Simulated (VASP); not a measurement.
# MoS2 in VASP: notebook

MoS2 is run at these levels: PBE, HSE06; tasks: single point.

All numbers are computed with VASP 6.6.1; they aren't measurements. Logs are shortened: lines on timing, memory, paths and dates and some standing lists are left out, and cuts for length are marked.

## 1. The cell of the first run

The cell holds a slab with vacuum, 3 atoms: a = 3.137 Å, b = 3.173 Å, c = 29.500 Å, α = 90.00°, β = 90.00°, γ = 119.63°.

## 2. Single point, PBE (uniaxial x strain -1.5%)

Contents of INCAR:

```
PREC     = Accurate       # precision mode
ENCUT    = 520            # plane-wave cutoff, eV
EDIFF    = 1E-7           # SCF threshold, eV
ISMEAR   = 0              # smearing method
SIGMA    = 0.01           # smearing width, eV
LREAL    = F              # projectors in reciprocal space
LASPH    = T              # aspherical terms in the spheres
NELM     = 80             # most SCF steps
ALGO     = Normal         # electronic algorithm
ISIF     = 2              # what is computed and relaxed
LWAVE    = F              # write WAVECAR
LCHARG   = F              # write CHGCAR
LDIPOL   = T            
IDIPOL   = 3            
DIPOL    = 0.5 0.5 0.500
GGA      = PE             # functional
NBANDS   = 20             # bands
LUSENCCL = F
```

Contents of KPOINTS:

```
regular mesh
0
Gamma
  6 6 1
```

Contents of POSCAR:

```
MoS2
1.0
    3.1367688225      0.0000000000      0.0000000000
   -1.5683844112      2.7578898336      0.0000000000
    0.0000000000      0.0000000000     29.5000000000
Mo S
1 2
Direct
    0.3338553623      0.6677107246      0.5000000000
    0.6664056522      0.3328113043      0.5532512344
    0.6664056522      0.3328113043      0.4467487656
```

Potentials or basis: VASP PAW PBE potentials, release 64 (Mo_sv, S).

Command:

```sh
$ cat potpaw_PBE.64/Mo_sv/POTCAR potpaw_PBE.64/S/POTCAR > POTCAR
$ mpirun -np 1 vasp_std > vasp.out
```

OUTCAR:

```text
PREC = Accurate
   ENCUT = 520
   EDIFF = 1E-7
   ISMEAR = 0
   LREAL = F
   LASPH = T
   NELM = 80
   ISIF = 2
   GGA = PE

 ion  position               nearest neighbor table
   1  0.334  0.668  0.500-   2 2.40   3 2.40   2 2.40   3 2.40   2 2.42   3 2.42
   2  0.666  0.333  0.553-   1 2.40   1 2.40   1 2.42
   3  0.666  0.333  0.447-   1 2.40   1 2.40   1 2.42

  LATTYP: Found a base centered orthorhombic cell.
 ALAT       =     3.1367688225
 B/A-ratio  =     1.7584272158
 C/A-ratio  =     9.4045821255

  Lattice vectors:

 A1 = (   1.5683844112,  -2.7578898336,   0.0000000000)
 A2 = (   1.5683844113,   2.7578898336,   0.0000000000)
 A3 = (   0.0000000000,   0.0000000000,  29.5000000000)

Analysis of symmetry for initial positions (statically):
=====================================================================
 Subroutine PRICEL returns:
 Original cell was already a primitive cell.

 Routine SETGRP: Setting up the symmetry group for a
 base centered orthorhombic supercell.

 Subroutine GETGRP returns: Found  4 space group operations
 (whereof  4 operations were pure point group operations)
 out of a pool of  8 trial point group operations.

The static configuration has the point symmetry C_2v.

Analysis of symmetry for dynamics (positions and initial velocities):
=====================================================================
 Subroutine PRICEL returns:
 Original cell was already a primitive cell.

 Routine SETGRP: Setting up the symmetry group for a
 base centered orthorhombic supercell.

 Subroutine GETGRP returns: Found  4 space group operations
 (whereof  4 operations were pure point group operations)
 out of a pool of  8 trial point group operations.

The dynamic configuration has the point symmetry C_2v.

 Subroutine INISYM returns: Found  4 space group operations
 (whereof  4 operations are pure point group operations),
 and found     1 'primitive' translations

----------------------------------------------------------------------------------------

                                     Primitive cell

  volume of cell :     255.2005

  direct lattice vectors                    reciprocal lattice vectors
     3.136768823  0.000000000  0.000000000     0.318799394  0.181298032 -0.000000000
    -1.568384411  2.757889834  0.000000000     0.000000000  0.362596065  0.000000000
     0.000000000  0.000000000 29.500000000     0.000000000 -0.000000000  0.033898305

  length of vectors
     3.136768823  3.172662288 29.500000000     0.366745184  0.362596065  0.033898305

  position of ions in fractional coordinates (direct lattice)
     0.333855362  0.667710725  0.500000000
     0.666405652  0.332811304  0.553251234
     0.666405652  0.332811304  0.446748766

  ion indices of the primitive-cell ions
   primitive index   ion index
                 1           1
                 2           2
                 3           3

----------------------------------------------------------------------------------------

 KPOINTS: regular mesh

Automatic generation of k-mesh.
 Grid dimensions read from file:
 generate k-points for:    6    6    1

 Generating k-lattice:

  Cartesian coordinates                     Fractional coordinates (reciprocal lattice)
     0.053133232  0.030216339 -0.000000000     0.166666667  0.000000000  0.000000000
     0.000000000  0.060432677  0.000000000     0.000000000  0.166666667  0.000000000
     0.000000000 -0.000000000  0.033898305     0.000000000  0.000000000  1.000000000

  Length of vectors
     0.061124197  0.060432677  0.033898305

  Shift w.r.t. Gamma in fractional coordinates (k-lattice)
     0.000000000  0.000000000  0.000000000

 Subroutine IBZKPT returns following result:
 ===========================================

 Found     13 irreducible k-points:

 Following reciprocal coordinates:
            Coordinates               Weight
  0.000000  0.000000  0.000000      1.000000
  0.166667  0.000000  0.000000      4.000000
  0.333333  0.000000  0.000000      4.000000
  0.500000  0.000000  0.000000      2.000000
  0.000000  0.166667  0.000000      2.000000
  0.166667  0.166667  0.000000      4.000000
  0.333333  0.166667  0.000000      4.000000
  0.500000  0.166667  0.000000      4.000000
 -0.333333  0.166667  0.000000      2.000000
  0.000000  0.333333  0.000000      2.000000
  0.166667  0.333333  0.000000      4.000000
  0.333333  0.333333  0.000000      2.000000
  0.000000  0.500000  0.000000      1.000000
   k-points           NKPTS =     13   k-points in BZ     NKDIM =     13   number of bands    NBANDS=     20
   number of dos      NEDOS =    301   number of ions     NIONS =      3
   total plane-waves  NPLWV = 129024
   dimension x,y,z NGX =    24 NGY =   24 NGZ =  224
   dimension x,y,z NGXF=    48 NGYF=   48 NGZF=  448
   ions per type =               1   2
   NGX,Y,Z   is equivalent  to a cutoff of  12.72, 12.58, 12.62 a.u.
   NGXF,Y,Z  is equivalent  to a cutoff of  25.44, 25.15, 25.25 a.u.
 SYSTEM =  unknown system
   PREC   = accura    normal or accurate (medium, high low for compatibility)
   ISTART =      0    job   : 0-new  1-cont  2-samecut
   ICHARG =      2    charge: 1-file 2-atom 10-const
   ISPIN  =      1    spin polarized calculation?
   LNONCOLLINEAR =      F non collinear calculations
   LSORBIT =      F    spin-orbit coupling
   LASPH  =      T    aspherical Exc in radial PAW
   ENCUT  =  520.0 eV  38.22 Ry    6.18 a.u.   5.83  5.90 54.85*2*pi/ulx,y,z
   NELM   =     80;   NELMIN=  2; NELMDL= -5     # of ELM steps
   EDIFF  = 0.1E-06   stopping-criterion for ELM
   LREAL  =      F    real-space projection
   EDIFFG = 0.1E-05   stopping-criterion for IOM
   NSW    =      0    number of steps for IOM
   IBRION =     -1    ionic relax: 0-MD 1-quasi-New 2-CG
   NFREE  =      0    steps in history (QN), initial steepest desc. (CG)
   ISIF   =      2    stress and relaxation
   ISYM   =      2    0-nonsym 1-usesym 2-fastsym
   POTIM  = 0.5000    time-step for ionic-motion
   TEBEG  =    0.0;   TEEND  =   0.0 temperature during run
   PSTRESS=    0.0 pullay stress
   NELECT =      26.0000    total number of electrons
   NUPDOWN=      -1.0000    fix difference up-down
   EMIN   =  10.00;   EMAX   =-10.00  energy-range for DOS
   EFERMI =   0.00;   METHOD = LEGACY
   ISMEAR =     0;   SIGMA  =   0.01  broadening in eV -4-tet -1-fermi 0-gaus
   EFERMI_NEDOS =   21; number of points for ismear=-14 and -15
   IALGO  =     38    algorithm
   IMIX   =      4    mixing-type and parameters
     AMIX     =   0.40;   BMIX     =  1.00
     AMIX_MAG =   1.60;   BMIX_MAG =  1.00
  volume/ion in A,a.u.               =      85.07       574.06
  Fermi-wavevector in a.u.,A,eV,Ry     =   0.764608  1.444899  7.954310  0.584625
  Thomas-Fermi vector in A             =   1.864547
   LORBIT       =      0    0 simple, 1 ext, 2 COOP (PROOUT), +10 PAW based schemes
   GGA     = PE    functional components
   LHFCALC =     F    Hartree Fock is set to
   AEXX    =    0.0000 exact exchange contribution
   IVDW    =     0    specifies the selected vdW correction
   LEPSILON=     F    determine dielectric tensor
   LRPA    =     F    only Hartree local field effects (RPA)
 non-spin polarized calculation
 Gauss-broadening in eV      SIGMA  =   0.01
  energy-cutoff  :      520.00
  volume of cell :      255.20
 maximum number of plane-waves:      6928
   NGX = 11   NGY = 11   NGZ =109

 dipolmoment           0.000000      0.000000     -0.000000 electrons x Angstroem

 number of electron      26.0000002 magnetization

 dipolmoment           0.000000      0.000000      0.000000 electrons x Angstroem

 Free energy of the ion-electron system (eV)
  ---------------------------------------------------
  ext. energy  EPLUGINS =         0.00000000
  ---------------------------------------------------
  free energy    TOTEN  =       -21.84302472 eV

  energy without entropy =      -21.84302472  energy(sigma->0) =      -21.84302472

 E-fermi :  -3.1143     XC(G=0):  -2.6207

 val. band max:       -3.2192212493   @ k =   0.3333   0.3333   0.0000
 cond. band min:      -1.4557743356   @ k =   0.3333   0.3333   0.0000
 fundamental gap:      1.7634469137
 Fermi energy:        -3.1142985781

 k-point     1 :       0.0000    0.0000    0.0000
  band No.  band energies     occupation
      1     -64.0667      2.00000
      2     -38.2224      2.00000
      3     -38.0009      2.00000
      4     -37.9750      2.00000
      5     -17.3496      2.00000
      6     -16.0642      2.00000
[... 12 lines left out ...]
     19       2.3125      0.00000
     20       2.7543      0.00000

 k-point     2 :       0.1667    0.0000    0.0000
  band No.  band energies     occupation
      1     -64.0562      2.00000
      2     -38.2021      2.00000
      3     -38.0852      2.00000
      4     -38.0174      2.00000
      5     -16.9410      2.00000
      6     -15.8896      2.00000
[... 12 lines left out ...]
     19       2.8587      0.00000
     20       3.3269      0.00000

 k-point     3 :       0.3333    0.0000    0.0000
  band No.  band energies     occupation
      1     -64.0352      2.00000
      2     -38.2850      2.00000
      3     -38.1613      2.00000
      4     -38.0658      2.00000
      5     -15.9872      2.00000
      6     -15.4885      2.00000
[... 12 lines left out ...]
     19       4.2261      0.00000
     20       4.7037      0.00000

 k-point     4 :       0.5000    0.0000    0.0000
  band No.  band energies     occupation
      1     -64.0246      2.00000
      2     -38.3831      2.00000
      3     -38.1408      2.00000
      4     -38.0893      2.00000
      5     -15.3939      2.00000
      6     -15.2518      2.00000
[... 176 lines left out ...]
 k-point    12 :       0.3333    0.3333    0.0000
  band No.  band energies     occupation
      1     -64.0205      2.00000
      2     -38.2862      2.00000
      3     -38.2417      2.00000
      4     -38.1322      2.00000
      5     -15.1330      2.00000
      6     -15.1034      2.00000
[... 12 lines left out ...]
     19       4.3896      0.00000
     20       6.4121      0.00000

 k-point    13 :       0.0000    0.5000    0.0000
  band No.  band energies     occupation
      1     -64.0276      2.00000
      2     -38.3863      2.00000
      3     -38.1449      2.00000
      4     -38.0607      2.00000
      5     -15.4475      2.00000
      6     -15.3139      2.00000
[... 12 lines left out ...]
     19       4.7659      0.00000
     20       5.0702      0.00000

------------------------ aborting loop because EDIFF is reached ----------------------------------------

 vacuum level on the upper side and lower side of the slab       (xc-potential included)        -0.011        -0.011

  FORCE on cell =-STRESS in cart. coord.  units (eV):
  Direction    XX          YY          ZZ          XY          YZ          ZX
  --------------------------------------------------------------------------------------
  -------------------------------------------------------------------------------------
  Total        1.0994251      0.2210105     -0.0630998      0.0000000      0.0000000      0.0000000
  in kB        6.9023150      1.3875287     -0.3961477      0.0000000      0.0000000      0.0000000
  external PRESSURE =       2.6312320 kB  Pullay stress =       0.0000000 kB

 VOLUME and BASIS-vectors are now :
 -----------------------------------------------------------------------------
  energy-cutoff  :      520.00
  volume of cell :      255.20
      direct lattice vectors                 reciprocal lattice vectors
     3.136768823  0.000000000  0.000000000     0.318799394  0.181298032 -0.000000000
    -1.568384411  2.757889834  0.000000000     0.000000000  0.362596065  0.000000000
     0.000000000  0.000000000 29.500000000     0.000000000 -0.000000000  0.033898305

 POSITION                                       TOTAL-FORCE (eV/Angst)
 -----------------------------------------------------------------------------------
      0.00000      1.84147     14.75000         0.000000      0.004631      0.000000
      1.56838      0.91786     16.32091        -0.000000     -0.002315     -0.012441
      1.56838      0.91786     13.17909        -0.000000     -0.002315      0.012441
 -----------------------------------------------------------------------------------
    total drift:                               -0.000000      0.000122      0.000000

  FREE ENERGIE OF THE ION-ELECTRON SYSTEM (eV)
  ---------------------------------------------------
  free  energy   TOTEN  =       -21.8430247244 eV

  energy  without entropy=      -21.8430247244  energy(sigma->0) =      -21.84302472

 vacuum level on the upper side and lower side of the slab         2.657         2.657
```

Run time: 51 s. Hardware: 1 × NVIDIA H100 80GB with 1 thread of Intel Xeon Platinum 8481C at 2.70GHz (Sapphire Rapids), shared host; peak memory 1.3 GiB.

What came out:

| Item | Value |
| --- | --- |
| Free energy | -21.8430 eV |
| Largest force | 0.013 eV/Å |
| Band gap on the k mesh | 1.76 eV |

Forces in eV/Å, atoms in the order of the input:
```
Mo   0.000  0.005  0.000
S    0.000 -0.002 -0.012
S    0.000 -0.002  0.012
```

Caveat: the cell differs from its parent crystal (uniaxial x strain -1.5%).

## 3. Single point, PBE (uniaxial y strain +0.5%)

Contents of INCAR:

```
PREC = Accurate ; ENCUT = 520
EDIFF = 1E-7 ; ISMEAR = 0
SIGMA = 0.01 ; LREAL = False
LASPH = True ; NELM = 100
ALGO = Normal ; ISIF = 2
LWAVE = False ; LCHARG = True
LDIPOL = True ; IDIPOL = 3
DIPOL = 0.5 0.5 0.500 ; GGA = PE
LELF = True ; LVHAR = True
LVACPOTAV = True ; NBANDS = 20
LUSENCCL = False
```

Contents of KPOINTS:

```
Automatic mesh
0
Gamma
  6 6 1
```

Contents of POSCAR:

```
MoS2
1.0
    3.1845368756      0.0000000000      0.0000000000
   -1.5922684378      2.7716792827      0.0000000000
    0.0000000000      0.0000000000     29.5000000000
Mo S
1 2
Direct
    0.3335037996      0.6670075992      0.5000000000
    0.6665814335      0.3331628670      0.5528922694
    0.6665814335      0.3331628670      0.4471077306
```

Potentials or basis: VASP PAW PBE potentials, release 64 (Mo_sv, S).

Command:

```sh
$ cat potpaw_PBE.64/Mo_sv/POTCAR potpaw_PBE.64/S/POTCAR > POTCAR
$ mpirun -np 1 vasp_std > vasp.out
```

Wall time 48 s (1 × NVIDIA H100 80GB with 1 thread of Intel Xeon Platinum 8481C at 2.70GHz (Sapphire Rapids), shared host); peak memory 1.3 GiB.

The run converged. Its results:

```yaml
Free_energy: -21.8506 eV
Largest_force: 0.011 eV/Å
Band_gap_on_the_k_mesh: 1.61 eV (least direct gap 1.65 eV)
```

Forces in eV/Å, atoms in the order of the input:
```
Mo   0.000  0.001  0.000
S    0.000 -0.001 -0.011
S    0.000 -0.001  0.011
```

Levels at points of the mesh, in eV from the valence-band top:
```
           k point  band 9  band 10  band 11  band 12  band 13  band 14  band 15  band 16  band 17  band 18
(0.00, 0.00, 0.00)   -2.61    -1.77    -1.55    -1.52     0.00     2.70     2.73     2.95     2.99     5.38
(0.50, 0.00, 0.00)   -4.07    -3.19    -1.87    -1.03    -0.64     2.19     2.71     3.84     4.26     6.14
(0.00, 0.50, 0.00)   -4.07    -3.14    -1.89    -0.99    -0.66     2.19     2.70     3.85     4.28     6.12
```

Caveat: the cell differs from its parent crystal (uniaxial y strain +0.5%).

## 4. Single point, HSE06 (uniaxial x strain -1.5%)

Contents of POSCAR:

```
MoS2
1.0
    3.1367688225      0.0000000000      0.0000000000
   -1.5683844112      2.7578898336      0.0000000000
    0.0000000000      0.0000000000     29.5000000000
Mo S
1 2
Direct
    0.3338553623      0.6677107246      0.5000000000
    0.6664056522      0.3328113043      0.5532512344
    0.6664056522      0.3328113043      0.4467487656
```

Contents of INCAR.step1:

```
PREC = Accurate
ENCUT = 520
EDIFF = 1E-5
ISMEAR = 0
SIGMA = 0.01
LREAL = False
LASPH = True
NELM = 80
ALGO = Normal
ISIF = 2
LWAVE = True
LDIPOL = True
IDIPOL = 3
DIPOL = 0.5 0.5 0.500
NBANDS = 20
GGA = PE
LUSENCCL = False
```

Contents of INCAR.step2:

```
PREC = Accurate
ENCUT = 520
EDIFF = 1E-6
ISMEAR = 0
SIGMA = 0.01
LREAL = False
LASPH = True
NELM = 80
ALGO = Normal
ISIF = 2
LWAVE = False
LCHARG = True
LDIPOL = True
IDIPOL = 3
DIPOL = 0.5 0.5 0.500
GGA = PE
LHFCALC = True
HFSCREEN = 0.2079
PRECFOCK = Normal
LELF = True
LVHAR = True
LVACPOTAV = True
NBANDS = 20
ISTART = 1
LUSENCCL = False
```

Contents of KPOINTS:

```
regular mesh
0
Gamma
  6 6 1
```

Command:

```sh
$ cat potpaw_PBE.64/Mo_sv/POTCAR potpaw_PBE.64/S/POTCAR > POTCAR
$ cp INCAR.step1 INCAR
$ mpirun -np 1 vasp_std > vasp.out
$ cp INCAR.step2 INCAR
$ mpirun -np 1 vasp_std > vasp.out
```

It took 11 min on 1 × NVIDIA H100 80GB with 1 thread of Intel Xeon Platinum 8481C at 2.70GHz (Sapphire Rapids), shared host; peak memory 1.3 GiB.

It converged, with:

```
Free energy            : -26.1607 eV
Largest force          : 0.567 eV/Å
Band gap on the k mesh : 2.24 eV
```

Forces on the atoms (eV/Å):
```
Mo   0.000 -0.018  0.000
S    0.000  0.009 -0.567
S    0.000  0.009  0.567
```

Levels at points of the mesh, in eV from the valence-band top:
| k point | band 9 | band 10 | band 11 | band 12 | band 13 | band 14 | band 15 | band 16 | band 17 | band 18 |
| --- | --- | --- | --- | --- | --- | --- | --- | --- | --- | --- |
| (0.00, 0.00, 0.00) | -2.89 | -2.20 | -1.69 | -1.58 | -0.15 | 3.49 | 3.59 | 3.68 | 3.83 | 6.00 |
| (0.50, 0.00, 0.00) | -4.70 | -3.63 | -2.30 | -1.18 | -0.80 | 2.97 | 3.53 | 4.73 | 5.23 | 7.09 |
| (0.00, 0.50, 0.00) | -4.73 | -3.46 | -2.36 | -1.03 | -0.89 | 2.96 | 3.51 | 4.78 | 5.29 | 7.01 |

Caveat: the cell differs from its parent crystal (uniaxial x strain -1.5%); the PAW data sets were made with another functional, which shifts forces and pressure a little.

## 5. Summary

| level | cell | grid for exact exchange (PRECFOCK) | share of exact exchange | screening parameter | gap on the mesh (eV) | largest force (eV/Å) |
| --- | --- | --- | --- | --- | --- | --- |
| PBE | a = 3.137, b = 3.173, c = 29.500 Å, angles 90.0, 90.0, 119.6°, 3 atoms | - | - | - | 1.76 | 0.01 |
| PBE | a = 3.185, b = 3.196, c = 29.500 Å, angles 90.0, 90.0, 119.9°, 3 atoms | - | - | - | 1.61 | 0.01 |
| HSE06 | a = 3.137, b = 3.173, c = 29.500 Å, angles 90.0, 90.0, 119.6°, 3 atoms | Normal | 0.25 | 0.2079 1/Å | 2.24 | 0.57 |

Alike in all rows: task single point; potentials or basis VASP PAW PBE potentials, release 64 (Mo_sv, S); no spin polarisation; k mesh 6 × 6 × 1; cutoff (eV) 520; smearing gaussian 0.01 eV.

Caveats: the PAW data sets were made with another functional, which shifts forces and pressure a little (at least some runs).

Total energies depend on the potentials used, so only differences within one code and one set of settings carry meaning.
